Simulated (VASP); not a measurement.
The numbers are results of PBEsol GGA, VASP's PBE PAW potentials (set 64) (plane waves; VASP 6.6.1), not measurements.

Input for VASP

KPOINTS:
```
Regular mesh
0
Gamma
  7 7 7
0 0 0
```

### INCAR
```
ALGO=Normal
EDIFF=1E-6
ENCUT=390
GGA=PS
ISIF=2
ISMEAR=0
LASPH=.TRUE.
LCHARG=.FALSE.
LMAXMIX=4
LREAL=.FALSE.
LWAVE=.FALSE.
NELM=100
PREC=Accurate
SIGMA=0.01
SYSTEM=KI
```

### POSCAR
```
KI
1.0
  0.0000000000   3.5424350000   3.5424350000
  3.5424350000   0.0000000000   3.5424350000
  3.5424350000   3.5424350000   0.0000000000
K I
1 1
Direct
 -0.0003540000  -0.0017200000   0.0001060000
  0.5003540000   0.5017200000   0.4998940000
```

POTCAR, in this order: K_sv I (PBE.64 set). Program: vasp_std.

The resulting files:

### OSZICAR
```
       N       E                     dE             d eps       ncg     rms          rms(c)
DAV:   1     0.789866943061E+02    0.78987E+02   -0.56282E+03  4128   0.904E+02
DAV:   2    -0.975892409953E+00   -0.79963E+02   -0.75248E+02  5112   0.219E+02
DAV:   3    -0.568349277813E+01   -0.47076E+01   -0.46879E+01  5440   0.507E+01
DAV:   4    -0.589906203310E+01   -0.21557E+00   -0.21541E+00  7276   0.995E+00
DAV:   5    -0.590030885102E+01   -0.12468E-02   -0.12468E-02  5408   0.745E-01    0.290E+00
DAV:   6    -0.581622670426E+01    0.84082E-01   -0.11656E-01  5084   0.244E+00    0.210E+00
DAV:   7    -0.580869752790E+01    0.75292E-02   -0.12462E-01  5212   0.213E+00    0.865E-01
DAV:   8    -0.581314015573E+01   -0.44426E-02   -0.15464E-02  5268   0.103E+00    0.222E-01
DAV:   9    -0.581305132792E+01    0.88828E-04   -0.61561E-04  5452   0.164E-01    0.100E-01
DAV:  10    -0.581336429879E+01   -0.31297E-03   -0.50353E-04  5028   0.129E-01    0.835E-02
DAV:  11    -0.581336533147E+01   -0.10327E-05   -0.65149E-05  5548   0.495E-02    0.121E-02
DAV:  12    -0.581336624457E+01   -0.91310E-06   -0.43958E-06  5264   0.210E-02
   1 F= -.58133662E+01 E0= -.58133662E+01  d E =-.112352E-22
```

OUTCAR:
```
------------------------ aborting loop because EDIFF is reached ----------------------------------------
  FORCE on cell =-STRESS in cart. coord.  units (eV):
  Direction    XX          YY          ZZ          XY          YZ          ZX
  --------------------------------------------------------------------------------------
  Total       -0.1851831     -0.1861853     -0.1844804     -0.0000261     -0.0000346     -0.0002430
  in kB       -3.3371547     -3.3552152     -3.3244908     -0.0004699     -0.0006238     -0.0043790
  external PRESSURE =      -3.3389536 kB  Pullay stress =       0.0000000 kB
  volume of cell :       88.91
      direct lattice vectors                 reciprocal lattice vectors
     0.000000000  3.542435000  3.542435000    -0.141145850  0.141145850  0.141145850
     3.542435000  0.000000000  3.542435000     0.141145850 -0.141145850  0.141145850
     3.542435000  3.542435000  0.000000000     0.141145850  0.141145850 -0.141145850
  FREE ENERGIE OF THE ION-ELECTRON SYSTEM (eV)
  ---------------------------------------------------
  free  energy   TOTEN  =        -5.8133662446 eV

  energy  without entropy=       -5.8133662446  energy(sigma->0) =       -5.81336624
```
(Selected blocks of OUTCAR.)

### OUTCAR
```
 val. band max:       -0.5502448402   @ k =   0.0000   0.0000   0.0000

 cond. band min:       3.2460595060   @ k =   0.0000   0.0000   0.0000


 Fermi energy:        -0.4847515901

 k-point     1 :       0.0000    0.0000    0.0000
  band No.  band energies     occupation
      1     -28.8922      2.00000
      2     -12.4428      2.00000
      3     -12.4428      2.00000
      4     -12.4428      2.00000
      5     -11.0750      2.00000
      6      -0.5503      2.00000
      7      -0.5503      2.00000
      8      -0.5502      2.00000
      9       3.2461      0.00000
     10       5.8823      0.00000
     11       5.8825      0.00000
     12       5.8828      0.00000

 k-point     2 :       0.1429    0.0000    0.0000
  band No.  band energies     occupation
      1     -28.8918      2.00000
      2     -12.4757      2.00000
      3     -12.4433      2.00000
      4     -12.4432      2.00000
      5     -11.0188      2.00000
      6      -0.8799      2.00000
      7      -0.6187      2.00000
      8      -0.6187      2.00000
      9       3.7324      0.00000
     10       5.7863      0.00000
     11       6.0994      0.00000
     12       6.0998      0.00000

 k-point     3 :       0.0000    0.1429    0.0000
  band No.  band energies     occupation
      1     -28.8918      2.00000
      2     -12.4757      2.00000
      3     -12.4433      2.00000
      4     -12.4432      2.00000
      5     -11.0188      2.00000
      6      -0.8799      2.00000
      7      -0.6188      2.00000
      8      -0.6187      2.00000
      9       3.7324      0.00000
     10       5.7867      0.00000
     11       6.0994      0.00000
     12       6.0997      0.00000

 k-point     4 :       0.0000    0.0000    0.1429
  band No.  band energies     occupation
      1     -28.8918      2.00000
      2     -12.4757      2.00000
      3     -12.4433      2.00000
      4     -12.4432      2.00000
      5     -11.0188      2.00000
      6      -0.8799      2.00000
...
```

Unless said otherwise, spin-orbit coupling is left out, though it shifts the bands of the heavy elements here.

The structure comes from a computed database's KI entry; how it stands against other phases isn't given here. The cell was not relaxed at this level, atoms are displaced from their ideal sites. The run is one of a series of settings (ENCUT = 390 against the base run), some of them coarse on purpose.
